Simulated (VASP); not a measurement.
# Si2P (P4/mmm) in VASP: further runs, part 2 of 2

VASP 6.6.1. Earlier steps stand in the parts before.

**3. Relaxation of cell and atoms, PBE**

This run uses another cell than the first one, of 16.03 Å³/atom, 0.990 times its volume.

The input, INCAR:

```
SYSTEM = Si2P
  PREC = Normal
  ENCUT = 520
  EDIFF = 1E-4
  ISMEAR = 0
  SIGMA = 0.15
  LREAL = .False.
  LASPH = .True.
  NELM = 60
  ALGO = Fast
  ISIF = 3
  LWAVE = .False.
  LCHARG = .False.
  GGA = PE
  IBRION = 2
  NSW = 24
  EDIFFG = -0.08
```

The input, KPOINTS:

```
regular mesh
0
Gamma
  6 6 6
  0 0 0
```

The input, POSCAR:

```
Si2P
1.0
    3.9000000000      0.0000000000      0.0000000000
   -1.9500000000      3.3774990700      0.0000000000
    0.0000000000      0.0000000000      3.6500000000
Si P
2 1
Direct
    0.3333333300      0.6666666700      0.5000000000
    0.6666666700      0.3333333300      0.5000000000
    0.0000000000      0.0000000000      0.0000000000
```

Potentials or basis: VASP PAW PBE potentials, release 64 (Si, P).

Launch:

```
$ cat potpaw_PBE.64/Si/POTCAR potpaw_PBE.64/P/POTCAR > POTCAR
$ mpirun -np 1 vasp_std > vasp.out
```

OUTCAR:

```text
SYSTEM = Si2P
   PREC = Normal
   ENCUT = 520
   EDIFF = 1E-4
   ISMEAR = 0
   LREAL = .False.
   LASPH = .True.
   NELM = 60
   ISIF = 3
   GGA = PE
   IBRION = 2
   NSW = 24
   EDIFFG = -0.08

 ion  position               nearest neighbor table
   1  0.333  0.667  0.500-   2 2.25   2 2.25   2 2.25   3 2.90   3 2.90   3 2.90   3 2.90   3 2.90
                             3 2.90
   2  0.667  0.333  0.500-   1 2.25   1 2.25   1 2.25   3 2.90   3 2.90   3 2.90   3 2.90   3 2.90
                             3 2.90
   3  0.000  0.000  0.000-   1 2.90   2 2.90   1 2.90   2 2.90   1 2.90   1 2.90   2 2.90   2 2.90
                             2 2.90   2 2.90   1 2.90   1 2.90

  LATTYP: Found a hexagonal cell.
 ALAT       =     3.9000000000
 C/A-ratio  =     0.9358974359

  Lattice vectors:

 A1 = (   3.9000000000,   0.0000000000,   0.0000000000)
 A2 = (  -1.9500000000,   3.3774990700,   0.0000000000)
 A3 = (   0.0000000000,   0.0000000000,   3.6500000000)

Analysis of symmetry for initial positions (statically):
=====================================================================
 Subroutine PRICEL returns:
 Original cell was already a primitive cell.

[... 286 lines left out ...]

 number of electron      12.9999999 magnetization

------------------------ aborting loop because EDIFF is reached ----------------------------------------
[... 69 lines left out ...]
--------------------------------------- Ionic step       10  -------------------------------------------

 number of electron      13.0000000 magnetization

 Free energy of the ion-electron system (eV)
  ---------------------------------------------------
  ext. energy  EPLUGINS =         0.00000000
  ---------------------------------------------------
  free energy    TOTEN  =       -14.43903042 eV

  energy without entropy =      -14.42726401  energy(sigma->0) =      -14.43314722

 E-fermi :   8.6787     XC(G=0): -10.8869

 val. band max:        8.6493609404   @ k =   0.3333   0.1667   0.5000
 cond. band min:       8.8426185361   @ k =   0.0000   0.0000   0.3333
 fundamental gap:      0.1932575957
 Fermi energy:         8.6787399262

 k-point     1 :       0.0000    0.0000    0.0000
  band No.  band energies     occupation
      1      -5.5793      2.00000
      2       3.3147      2.00000
      3       5.7043      2.00000
      4       5.7043      2.00000
      5       5.7704      2.00000
      6       5.7704      2.00000
      7       6.4997      2.00000
      8       7.5550      2.00000
      9      10.9783      0.00000
     10      14.3059      0.00000
[... 287 lines left out ...]
 k-point    24 :       0.3333   -0.0000    0.5000
  band No.  band energies     occupation
      1      -1.4485      2.00000
      2      -1.4416      2.00000
      3       2.3709      2.00000
      4       3.5763      2.00000
      5       5.6068      2.00000
      6       6.6467      2.00000
      7       6.9707      2.00000
      8       8.1664      2.00000
      9      13.2291      0.00000
     10      13.5446      0.00000

 [... further k-points ...]
[... 5 lines left out ...]
  --------------------------------------------------------------------------------------
  -------------------------------------------------------------------------------------
  Total        0.0307970      0.0307970      0.0820936      0.0000000     -0.0000000     -0.0000000
  in kB        1.0523911      1.0523911      2.8052959      0.0000000     -0.0000000     -0.0000000
  external PRESSURE =       1.6366927 kB  Pullay stress =       0.0000000 kB
[... 18 lines left out ...]
  FREE ENERGIE OF THE ION-ELECTRON SYSTEM (eV)
  ---------------------------------------------------
  free  energy   TOTEN  =       -14.4390304237 eV

  energy  without entropy=      -14.4272640072  energy(sigma->0) =      -14.43314722

 reached required accuracy - stopping structural energy minimisation
```

CONTCAR:

```text
Si2P
   1.00000000000000
     4.0354597006334032   -0.0000000000000000    0.0000000000000000
    -2.0177298503167016    3.4948106114657245   -0.0000000000000000
     0.0000000000000000    0.0000000000000000    3.3244877688525829
  Si              P
     2     1
Direct
     0.3333333300000021    0.6666666699999979    0.5000000000000000
     0.6666666699999979    0.3333333300000021    0.5000000000000000
     0.0000000000000000    0.0000000000000000    0.0000000000000000

  0.00000000E+00  0.00000000E+00  0.00000000E+00
  0.00000000E+00  0.00000000E+00  0.00000000E+00
  0.00000000E+00  0.00000000E+00  0.00000000E+00
```

Run time: 13 s. Hardware: 1 thread of AMD EPYC 9R45 (Zen 5), shared host; peak memory 0.11 GiB.

What came out:

- Free energy: -14.4390 eV
- Relaxed volume: 15.63 Å³/atom
- Relaxed cell: a = 4.035 Å, b = 4.035 Å, c = 3.324 Å, α = 90.00°, β = 90.00°, γ = 120.00°
- Space group after relaxing (to 0.05 Å): P6/mmm (No. 191)
- Energy gained by relaxing: 81.5 meV/atom
- Ionic steps: 10
- Pressure after relaxing: 0.2 GPa
- Band gap on the k mesh: none (metal or under the smearing width)

Stress tensor (GPa, compression positive):
```
0.11 0.00 0.00
0.00 0.11 0.00
0.00 0.00 0.28
```

Step by step:
```
step  energy change (eV)  largest force (eV/Å)  pressure (GPa)  volume (Å³)
   1              0.0000                0.0000            4.11        48.08
   2             -0.1641                0.0000           -5.07        50.87
   3             -0.1662                0.0000           -4.33        50.56
   4             -0.2363                0.0000           -2.20        48.18
   5             -0.2394                0.0000           -1.61        47.70
   6             -0.2395                0.0000           -1.62        47.58
   7             -0.2390                0.0000           -1.11        47.33
   8             -0.2394                0.0000           -1.33        47.51
   9             -0.2438                0.0000            0.75        46.65
  10             -0.2446                0.0000            0.16        46.89
```

Final structure:
```
Si P
1.0
     4.03546    0.00000    0.00000
    -2.01773    3.49481    0.00000
     0.00000    0.00000    3.32449
Si P
2 1
Direct
  0.33333 0.66667 0.50000
  0.66667 0.33333 0.50000
  0.00000 0.00000 0.00000
```

Levels at points of the mesh, in eV from the Fermi level:
```tsv
k point	band 3	band 4	band 5	band 6	band 7	band 8	band 9	band 10
(0.00, 0.00, 0.00)	-2.97	-2.97	-2.91	-2.91	-2.18	-1.12	2.30	5.63
(0.50, 0.00, 0.00)	-5.86	-5.59	-0.17	1.27	1.64	1.78	2.59	5.22
(0.00, 0.00, 0.50)	-1.72	-1.72	-0.75	-0.75	-0.54	0.34	1.08	1.08
(0.50, 0.00, 0.50)	-8.16	-6.09	-3.34	-2.34	-1.94	-0.90	6.09	6.48
```

Caveat: the relaxation stopped at a loose force limit of 0.08 eV/Å, so its end isn't a converged minimum.
